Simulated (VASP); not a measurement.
Level of theory: optB88-vdW, VASP's PBE PAW potentials (set 64) (plane waves; VASP 6.6.1).

The input files of a VASP run:

**INCAR**
```
! general
SYSTEM  =TiSe2
PREC    =Accurate
ENCUT   =520
LREAL   =.False.
LASPH   =.True.

! electronic loop
EDIFF   =1E-7
NELM    =100
ALGO    =Normal
LMAXMIX =4

! smearing
ISMEAR  =1
SIGMA   =0.1

! functional
GGA     =BO
LUSE_VDW=.True.
AGGAC   =0.0
PARAM1  =0.1833333333
PARAM2  =0.22

! ions
IBRION  =2
NSW     =30
ISIF    =4
EDIFFG  =-0.01

! output
LWAVE   =.False.
LCHARG  =.False.
```

POSCAR:
```
TiSe2
1
    1.7392457737    -3.0124621167     0.0000000000
    1.7392457737     3.0124621167     0.0000000000
    0.0000000000     0.0000000000     5.9035488437
Ti Se
1 2
Direct
  0.0000000000   0.0000000000   0.0000000000
  0.3333330000   0.6666670000   0.2562095882
  0.6666670000   0.3333330000   0.7437904118
```

File KPOINTS:
```
Automatic mesh
0
Gamma
10 10 5
0 0 0
```

POTCAR, in this order: Ti_sv Se (PBE.64 set). Program: vasp_std.

The resulting files:

**OSZICAR**
```
       N       E                     dE             d eps       ncg     rms          rms(c)
DAV:   1     0.206405705759E+03    0.20641E+03   -0.11693E+04  1856   0.148E+03
DAV:   2     0.620929559045E+01   -0.20020E+03   -0.19838E+03  1992   0.371E+02
DAV:   3    -0.141881785729E+02   -0.20397E+02   -0.20105E+02  2960   0.105E+02
DAV:   4    -0.147363628603E+02   -0.54818E+00   -0.54797E+00  2200   0.177E+01
DAV:   5    -0.147598335571E+02   -0.23471E-01   -0.23469E-01  3008   0.308E+00    0.127E+01
DAV:   6    -0.136387366611E+02    0.11211E+01   -0.45775E+01  2560   0.485E+01    0.114E+01
DAV:   7    -0.122360166044E+02    0.14027E+01   -0.29100E+01  2664   0.359E+01    0.499E+00
DAV:   8    -0.120140791748E+02    0.22194E+00   -0.35043E+00  2296   0.140E+01    0.187E+00
DAV:   9    -0.119774724036E+02    0.36607E-01   -0.32177E-01  2280   0.446E+00    0.451E-01
DAV:  10    -0.119781394247E+02   -0.66702E-03   -0.23134E-02  2312   0.122E+00    0.211E-01
DAV:  11    -0.119783334162E+02   -0.19399E-03   -0.11644E-02  2600   0.721E-01    0.148E-01
DAV:  12    -0.119779778389E+02    0.35558E-03   -0.20509E-03  2480   0.303E-01    0.391E-02
DAV:  13    -0.119779829600E+02   -0.51211E-05   -0.38929E-05  2120   0.580E-02    0.218E-02
DAV:  14    -0.119779749253E+02    0.80348E-05   -0.50817E-05  2832   0.469E-02    0.415E-03
DAV:  15    -0.119779749885E+02   -0.63275E-07   -0.92483E-07  1872   0.933E-03
   1 F= -.11977975E+02 E0= -.11978091E+02  d E =-.119780E+02
       N       E                     dE             d eps       ncg     rms          rms(c)
DAV:   1    -0.119967970975E+02   -0.18822E-01   -0.16261E+00  1856   0.656E+00    0.437E-01
DAV:   2    -0.120025793307E+02   -0.57822E-02   -0.69403E-02  2016   0.165E+00    0.300E-01
DAV:   3    -0.120024721390E+02    0.10719E-03   -0.41016E-03  2864   0.482E-01    0.180E-01
DAV:   4    -0.120023700021E+02    0.10214E-03   -0.13691E-03  2424   0.234E-01    0.141E-01
DAV:   5    -0.120023373847E+02    0.32617E-04   -0.35218E-04  2176   0.155E-01    0.166E-02
DAV:   6    -0.120023346905E+02    0.26942E-05   -0.39033E-05  2024   0.480E-02    0.959E-03
DAV:   7    -0.120023347765E+02   -0.86022E-07   -0.18160E-06  2856   0.109E-02    0.556E-03
DAV:   8    -0.120023348269E+02   -0.50357E-07   -0.53167E-07  1920   0.495E-03
   2 F= -.12002335E+02 E0= -.12002470E+02  d E =-.243598E-01
       N       E                     dE             d eps       ncg     rms          rms(c)
DAV:   1    -0.120040723418E+02   -0.17376E-02   -0.47231E-01  1856   0.353E+00    0.238E-01
DAV:   2    -0.120057689100E+02   -0.16966E-02   -0.19912E-02  2040   0.872E-01    0.155E-01
DAV:   3    -0.120057427531E+02    0.26157E-04   -0.10633E-03  2848   0.242E-01    0.937E-02
DAV:   4    -0.120057146553E+02    0.28098E-04   -0.38651E-04  2456   0.124E-01    0.752E-02
DAV:   5    -0.120057036509E+02    0.11004E-04   -0.10999E-04  2144   0.845E-02    0.941E-03
DAV:   6    -0.120057026627E+02    0.98818E-06   -0.12229E-05  1960   0.268E-02    0.533E-03
DAV:   7    -0.120057026276E+02    0.35176E-07   -0.57220E-07  2608   0.615E-03
   3 F= -.12005703E+02 E0= -.12005729E+02  d E =-.277276E-01
       N       E                     dE             d eps       ncg     rms          rms(c)
DAV:   1    -0.120180288324E+02   -0.12326E-01   -0.56295E-01  1856   0.856E+00    0.657E-01
DAV:   2    -0.120153396932E+02    0.26891E-02   -0.10781E-01  2016   0.234E+00    0.596E-01
DAV:   3    -0.120108972712E+02    0.44424E-02   -0.50172E-02  2496   0.157E+00    0.264E-01
DAV:   4    -0.120094257336E+02    0.14715E-02   -0.67088E-03  2320   0.558E-01    0.548E-02
DAV:   5    -0.120094010773E+02    0.24656E-04   -0.34296E-04  1976   0.157E-01    0.203E-02
DAV:   6    -0.120093998883E+02    0.11889E-05   -0.24654E-05  2496   0.406E-02    0.725E-03
DAV:   7    -0.120093996465E+02    0.24180E-06   -0.31792E-06  2208   0.154E-02    0.254E-03
DAV:   8    -0.120093997742E+02   -0.12768E-06   -0.37850E-07  2056   0.560E-03    0.105E-03
DAV:   9    -0.120093997721E+02    0.21519E-08   -0.17291E-08  1032   0.113E-03
   4 F= -.12009400E+02 E0= -.12009506E+02  d E =-.369714E-02
       N       E                     dE             d eps       ncg     rms          rms(c)
DAV:   1    -0.120170715446E+02   -0.76718E-02   -0.43199E-01  1864   0.750E+00    0.575E-01
DAV:   2    -0.120150354047E+02    0.20361E-02   -0.81959E-02  2040   0.205E+00    0.521E-01
DAV:   3    -0.120116369602E+02    0.33984E-02   -0.38201E-02  2496   0.137E+00    0.231E-01
DAV:   4    -0.120105085327E+02    0.11284E-02   -0.50597E-03  2304   0.493E-01    0.478E-02
DAV:   5    -0.120104903783E+02    0.18154E-04   -0.26093E-04  1992   0.139E-01    0.176E-02
DAV:   6    -0.120104895074E+02    0.87087E-06   -0.18603E-05  2512   0.353E-02    0.637E-03
DAV:   7    -0.120104893321E+02    0.17539E-06   -0.23941E-06  2240   0.133E-02    0.222E-03
DAV:   8    -0.120104894329E+02   -0.10082E-06   -0.28056E-07  1984   0.486E-03    0.923E-04
DAV:   9    -0.120104894304E+02    0.25152E-08   -0.13808E-08  1056   0.101E-03
   5 F= -.12010489E+02 E0= -.12010622E+02  d E =-.478680E-02
```

OUTCAR:
```
------------------------ aborting loop because EDIFF is reached ----------------------------------------
  FORCE on cell =-STRESS in cart. coord.  units (eV):
  Direction    XX          YY          ZZ          XY          YZ          ZX
  --------------------------------------------------------------------------------------
  Total        1.1978192      1.1978193      1.1989027     -0.0000000      0.0000000     -0.0000000
  in kB       31.0224535     31.0224553     31.0505160     -0.0000000      0.0000000     -0.0000000
  external PRESSURE =      31.0318083 kB  Pullay stress =       0.0000000 kB
  volume of cell :       61.86
      direct lattice vectors                 reciprocal lattice vectors
     1.750481476 -3.031922942 -0.000000000     0.285635699 -0.164911843 -0.000000000
     1.750481476  3.031922942  0.000000000     0.285635699  0.164911843 -0.000000000
     0.000000000 -0.000000000  5.828006573     0.000000000 -0.000000000  0.171585256
  FREE ENERGIE OF THE ION-ELECTRON SYSTEM (eV)
  ---------------------------------------------------
  free  energy   TOTEN  =       -12.0104894304 eV

  energy  without entropy=      -12.0108863750  energy(sigma->0) =      -12.01062175

 reached required accuracy - stopping structural energy minimisation
```
(Selected blocks of OUTCAR.)

CONTCAR:
```
TiSe2
   1.00000000000000
     1.7504814764653440   -3.0319229423038676   -0.0000000000000000
     1.7504814764653440    3.0319229423038676    0.0000000000000000
     0.0000000000000000   -0.0000000000000000    5.8280065725995129
  Ti              Se
     1     2
Direct
     0.0000000000000000    0.0000000000000000    0.0000000000000000
     0.3333330000000032    0.6666669999999968    0.2653679052225671
     0.6666669999999968    0.3333330000000032    0.7346320947774329
```

The compound is TiSe2 in the 1T layered structure. This cell is one point of a volume scan, at 0.94 of the reference volume. Symmetry was kept, so distortions that lower it aren't found.
